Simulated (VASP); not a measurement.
All values below come from PBE GGA, VASP's PBE PAW potentials (set 64) (plane waves; VASP).

Input for VASP

**POSCAR**
```
TiB2
1
    1.5155072911    -2.6249356539     0.0000000000
    1.5155072911     2.6249356539     0.0000000000
    0.0000000000     0.0000000000     3.2281552472
Ti B
1 2
Direct
  0.0000000000   0.0000000000   0.0000000000
  0.3333330000   0.6666670000   0.5077443611
  0.6666670000   0.3333330000   0.5000000000
```

INCAR:
```
SYSTEM = TiB2
PREC = Accurate; ENCUT = 600; LREAL = .FALSE.
LASPH = .TRUE.
EDIFF = 1E-7; NELM = 100; ALGO = Normal
LMAXMIX = 4
ISMEAR = 1; SIGMA = 0.1
GGA = PE
ISIF = 2
LWAVE = .FALSE.; LCHARG = .FALSE.
```

### KPOINTS
```
Automatic
0
gamma
 10 10 10
```

POTCAR, in this order: Ti_sv B (PBE.64 set). Program: vasp_std.

**Question.** Predict the energy per atom (σ→0), largest force, band gap (on the k-mesh).

**Answer.** 
```yaml
energy per atom (σ→0): -8.141 eV/atom
band gap (on the k-mesh): none (metal, semimetal or under 0.01 eV)
largest_force: 0.233 eV/Å
```

File OSZICAR:
```
...
DAV:   8    -0.244330534212E+02   -0.93200E-02   -0.17498E-01  4431   0.387E+00    0.776E-01
DAV:   9    -0.244255657572E+02    0.74877E-02   -0.77859E-02  4027   0.372E+00    0.302E-01
DAV:  10    -0.244246658081E+02    0.89995E-03   -0.55223E-03  3812   0.103E+00    0.625E-02
DAV:  11    -0.244246787428E+02   -0.12935E-04   -0.40851E-04  4327   0.267E-01    0.516E-02
DAV:  12    -0.244246597184E+02    0.19024E-04   -0.12599E-04  3954   0.155E-01    0.100E-02
DAV:  13    -0.244246594012E+02    0.31713E-06   -0.89459E-06  3784   0.382E-02    0.261E-03
DAV:  14    -0.244246593859E+02    0.15321E-07   -0.37916E-07  3426   0.751E-03
   1 F= -.24424659E+02 E0= -.24424379E+02  d E =-.842400E-03
```

The compound is TiB2 in the AlB2 type structure. This cell was strained or had an atom moved on purpose.
